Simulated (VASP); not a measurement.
Calculation: LDA (Ceperley-Alder, Perdew-Zunger), VASP's LDA PAW potentials (set 64) (plane waves; VASP).

VASP input:

POSCAR:
```
Sn
1
    6.2748652899     0.0000000000     0.0000000000
   -0.0000000000     4.6588230248     0.0000000000
    0.0000000000     0.0000000000     4.6588230248
Sn
4
Direct
  0.0000000000   0.0000000000   0.0000000000
  0.2500000000   0.0000000000   0.5000000000
  0.5000000000   0.5000000000   0.5000000000
  0.7500000000   0.5000000000   0.0000000000
```

KPOINTS:
```
Automatic mesh
0
Gamma
3 5 5
0 0 0
```

### INCAR
```
! general
SYSTEM   =  Sn
PREC     =  Accurate
ENCUT    =  400   ! plane-wave cut-off (eV)
LREAL    =  .False.   ! projection in real space or not
LASPH    =  .True.

! electronic loop
EDIFF    =  1E-6
NELM     =  100
ALGO     =  Normal
LMAXMIX  =  4   ! l cut-off of mixed one-centre charges

! smearing
ISMEAR   =  0   ! Gaussian
SIGMA    =  0.05   ! width (eV)

! ions
IBRION   =  2   ! conjugate gradients
NSW      =  60   ! most ionic steps
ISIF     =  3
EDIFFG   =  -0.02   ! ionic stop

! output
LWAVE    =  .False.
LCHARG   =  .False.
```

POTCAR, in this order: Sn_d (LDA.64 set). Program: vasp_std.

Question: What does the run give for the energy per atom (σ→0), volume per atom?

Answer: 
The energy per atom (σ→0) is -4.459 eV/atom and the volume per atom comes out as 33.96 Å³/atom.

OSZICAR:
```
...
       N       E                     dE             d eps       ncg     rms          rms(c)
DAV:   1    -0.178409434108E+02   -0.64548E-02   -0.16346E-01   930   0.478E+00    0.446E-01
DAV:   2    -0.178362385277E+02    0.47049E-02   -0.13342E-02   901   0.169E+00    0.216E-01
DAV:   3    -0.178347679992E+02    0.14705E-02   -0.39240E-03  1037   0.845E-01    0.487E-02
DAV:   4    -0.178347047275E+02    0.63272E-04   -0.50655E-04   900   0.223E-01    0.114E-02
DAV:   5    -0.178347039437E+02    0.78375E-06   -0.35702E-05   980   0.576E-02    0.626E-03
DAV:   6    -0.178347039072E+02    0.36573E-07   -0.36791E-06   649   0.212E-02
   6 F= -.17834704E+02 E0= -.17834281E+02  d E =-.970973E-03
```

The compound is Sn in the diamond structure, grey tin, stable below 13 °C. This run relaxes a tetragonally distorted cell of it on a coarse 3×5×5 k-mesh. The cell ends still tetragonal (I4₁/amd), not cubic, and the values are for that cell and mesh. Symmetry was kept, so distortions that lower it aren't found. The start is the result of an earlier pass.
